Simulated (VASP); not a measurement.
Method: PBEsol GGA, VASP's PBE PAW potentials (set 64) (plane waves; VASP 6.6.1).

A VASP calculation is set up with these files.

### KPOINTS_OPT
```
k-points along high-symmetry lines
15
Line-mode
Reciprocal
  0.000000   0.000000   0.000000 ! GAMMA
  0.500000   0.500000   0.000000 ! S

  0.000000   0.000000   0.000000 ! GAMMA
  0.000000   0.000000   0.500000 ! Z

  0.000000   0.000000   0.000000 ! GAMMA
  0.500000   0.000000   0.000000 ! X

  0.000000   0.000000   0.000000 ! GAMMA
  0.000000   0.500000   0.000000 ! Y

  0.000000   0.000000   0.000000 ! GAMMA
  0.500000   0.000000   0.500000 ! U

  0.000000   0.000000   0.000000 ! GAMMA
  0.000000   0.500000   0.500000 ! T

  0.500000   0.500000   0.000000 ! S
  0.500000   0.500000   0.500000 ! R

  0.000000   0.000000   0.500000 ! Z
  0.500000   0.500000   0.500000 ! R
```

**INCAR**
```
SYSTEM = InP
PREC = Accurate
ENCUT = 400
EDIFF = 1E-6
NELM = 100
ALGO = Normal
LREAL = .FALSE.
LASPH = .TRUE.
ISMEAR = 0
SIGMA = 0.05
GGA = PS
LMAXMIX = 4
LWAVE = .TRUE.
LCHARG = .FALSE.
LORBIT = 11
ISIF = 2
```

File POSCAR:
```
InP
1.0
  5.9632036391   0.0000000000   0.0000000000
  0.0000000000   4.2518567498   0.0000000000
  0.0000000000   0.0000000000   4.1115588281
In P
2 2
Direct
  0.9973378398   0.0000000000   0.0000000000
  0.4973378398   0.5000000000   0.5000000000
  0.2526621602   0.0000000000   0.5000000000
  0.7526621602   0.5000000000   0.0000000000
```

File KPOINTS:
```
Regular mesh
0
G
4 5 5
```

POTCAR, in this order: In_d P (PBE.64 set). Program: vasp_std.

What VASP printed:

**OSZICAR**
```
       N       E                     dE             d eps       ncg     rms          rms(c)
DAV:   1     0.271142488543E+03    0.27114E+03   -0.14455E+04  1188   0.152E+03
DAV:   2     0.793146508941E+01   -0.26321E+03   -0.25903E+03  1218   0.383E+02
DAV:   3    -0.180443111663E+02   -0.25976E+02   -0.25606E+02  1506   0.140E+02
DAV:   4    -0.189943518847E+02   -0.95004E+00   -0.94847E+00  1418   0.291E+01
DAV:   5    -0.190461991083E+02   -0.51847E-01   -0.51839E-01  1878   0.584E+00    0.742E+00
DAV:   6    -0.183155470141E+02    0.73065E+00   -0.16490E+00  1644   0.188E+01    0.418E+00
DAV:   7    -0.182636988585E+02    0.51848E-01   -0.56177E-01  1860   0.507E+00    0.149E+00
DAV:   8    -0.182569693065E+02    0.67296E-02   -0.71878E-02  1716   0.327E+00    0.498E-01
DAV:   9    -0.182562581736E+02    0.71113E-03   -0.12777E-02  1656   0.176E+00    0.196E-01
DAV:  10    -0.182562574948E+02    0.67887E-06   -0.11050E-03  1800   0.414E-01    0.119E-01
DAV:  11    -0.182563143150E+02   -0.56820E-04   -0.34979E-04  1820   0.158E-01    0.757E-02
DAV:  12    -0.182563140395E+02    0.27553E-06   -0.21682E-05  1374   0.355E-02    0.263E-02
DAV:  13    -0.182563154676E+02   -0.14281E-05   -0.35373E-06  1194   0.996E-03    0.760E-03
DAV:  14    -0.182563150736E+02    0.39400E-06   -0.13693E-06   838   0.732E-03
   1 F= -.18256315E+02 E0= -.18256315E+02  d E =-.146951E-06
       N       E                     dE             ncg
       N       E                     dE             ncg
       N       E                     dE             ncg
       N       E                     dE             ncg
       N       E                     dE             ncg
```

**OUTCAR**
```
------------------------ aborting loop because EDIFF is reached ----------------------------------------
  FORCE on cell =-STRESS in cart. coord.  units (eV):
  Direction    XX          YY          ZZ          XY          YZ          ZX
  --------------------------------------------------------------------------------------
  Total       -1.3492547     -1.8838633     -0.0104825      0.0000000      0.0000000      0.0000000
  in kB      -20.7367043    -28.9531086     -0.1611050      0.0000000      0.0000000      0.0000000
  external PRESSURE =     -16.6169727 kB  Pullay stress =       0.0000000 kB
  volume of cell :      104.25
      direct lattice vectors                 reciprocal lattice vectors
     5.963203639  0.000000000  0.000000000     0.167695095  0.000000000  0.000000000
     0.000000000  4.251856750  0.000000000     0.000000000  0.235191367  0.000000000
     0.000000000  0.000000000  4.111558828     0.000000000  0.000000000  0.243216756
  FREE ENERGIE OF THE ION-ELECTRON SYSTEM (eV)
  ---------------------------------------------------
  free  energy   TOTEN  =       -18.2563150736 eV

  energy  without entropy=      -18.2563149266  energy(sigma->0) =      -18.25631500

 total charge

# of ion       s       p       d       tot
------------------------------------------
    1        0.827   0.739   9.895  11.461
    2        0.827   0.739   9.895  11.461
    3        1.030   1.459   0.000   2.489
    4        1.030   1.459   0.000   2.489
--------------------------------------------------
tot          3.712   4.396  19.791  27.899
```
(Selected blocks of OUTCAR.)

The compound is InP in the zinc blende structure. This is a bulk cell without vacuum, strained like a (110) film: it is held stretched along a and b, while the stress along c, the film's normal, is close to zero. Measured from cubic InP, the stretch along b is larger than that along a, since a/b is below √2.
